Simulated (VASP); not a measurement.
Calculation: PBE0 hybrid, VASP's PBE PAW potentials (set 64) (plane waves; VASP).

VASP input:

File KPOINTS_OPT:
```
named points and PBE's band edges
8
Reciprocal
  0.000000   0.000000   0.000000 1 ! GAMMA
  0.000000   0.000000   0.500000 1 ! A
  0.333330   0.333330   0.000000 1 ! K
  0.333330   0.333330   0.500000 1 ! H
  0.500000   0.000000   0.000000 1 ! M
  0.500000   0.000000   0.500000 1 ! L
  0.351850   0.296300   0.500000 1 ! near an edge
  0.370370   0.259260   0.500000 1 ! near an edge
```

**POSCAR**
```
Te
11.912960
  0.1903533456  -0.3297016394   0.0000000000
  0.1903533456   0.3297016394   0.0000000000
  0.0000000000   0.0000000000   0.5000000194
Te
3
Direct
  1.0000000000   0.2662266384   0.6666670000
  0.7337733616   0.7337733616   0.0000000000
  0.2662266384   1.0000000000   0.3333330000
```

INCAR:
```
SYSTEM  =  Te
PREC  =  Accurate; ENCUT  =  520; LREAL  =  F
LASPH  =  T; ISYM  =  3
EDIFF  =  1E-6; NELM  =  60; ALGO  =  Normal
LMAXMIX  =  4
ISMEAR  =  0; SIGMA  =  0.05
GGA  =  PE; LHFCALC  =  T; AEXX  =  0.25
HFRCUT  =  -1; PRECFOCK  =  Fast
ISIF  =  2
LWAVE  =  F; LCHARG  =  F
```

File KPOINTS:
```
kpoints
0
gamma
4 4 4
0 0 0
```

POTCAR, in this order: Te (PBE.64 set). Program: vasp_std. Read from the step before: WAVECAR.

Output

**OSZICAR**
```
       N       E                     dE             d eps       ncg     rms          rms(c)
DAV:   1    -0.132771764724E+02   -0.13277E+02   -0.26933E+00   338   0.125E+01    0.200E+01
DAV:   2    -0.133073099019E+02   -0.30133E-01   -0.75609E-02   415   0.226E+00    0.139E+01
DAV:   3    -0.133072102088E+02    0.99693E-04   -0.46097E-03   406   0.411E-01    0.889E+00
DAV:   4    -0.133066594958E+02    0.55071E-03   -0.79060E-04   353   0.170E-01    0.544E+00
DAV:   5    -0.133064723285E+02    0.18717E-03   -0.21705E-04   348   0.945E-02    0.330E+00
DAV:   6    -0.133064236160E+02    0.48713E-04   -0.59496E-05   353   0.514E-02    0.199E+00
DAV:   7    -0.133064144235E+02    0.91924E-05   -0.17302E-05   358   0.282E-02    0.120E+00
DAV:   8    -0.133064148896E+02   -0.46609E-06   -0.54075E-06   348   0.160E-02
   1 F= -.13306415E+02 E0= -.13306415E+02  d E =-.108866E-13
       N       E                     dE             ncg
```

File OUTCAR:
```
------------------------ aborting loop because EDIFF is reached ----------------------------------------
  FORCE on cell =-STRESS in cart. coord.  units (eV):
  Direction    XX          YY          ZZ          XY          YZ          ZX
  --------------------------------------------------------------------------------------
  Total       -1.2032163     -1.2032161     -2.1596334      0.0000000      0.0000000      0.0000000
  in kB      -18.1682704    -18.1682674    -32.6099340      0.0000000      0.0000000      0.0000000
  external PRESSURE =     -22.9821573 kB  Pullay stress =       0.0000000 kB
  volume of cell :      106.11
      direct lattice vectors                 reciprocal lattice vectors
     2.267671792 -3.927722442  0.000000000     0.220490462 -0.127300238  0.000000000
     2.267671792  3.927722442  0.000000000     0.220490462  0.127300238  0.000000000
     0.000000000  0.000000000  5.956480231     0.000000000  0.000000000  0.167884382
 POSITION                                       TOTAL-FORCE (eV/Angst)
 -----------------------------------------------------------------------------------
      0.60371      1.04566      3.97099        -0.281611     -0.487764      0.000000
      3.32791      0.00000      0.00000         0.563222      0.000000      0.000000
      0.60371     -1.04566      1.98549        -0.281611      0.487764     -0.000000
 -----------------------------------------------------------------------------------
    total drift:                               -0.000002      0.000002     -0.000051
  FREE ENERGIE OF THE ION-ELECTRON SYSTEM (eV)
  ---------------------------------------------------
  free  energy   TOTEN  =       -13.3064148896 eV

  energy  without entropy=      -13.3064148896  energy(sigma->0) =      -13.30641489

  exchange ACFDT corr.  =         0.00000000  see jH, gK, PRB 81, 115126
```
(Selected blocks of OUTCAR.)

The compound is Te in the trig structure. It was relaxed first with PBE, not PBE0, so forces and stress remain here.
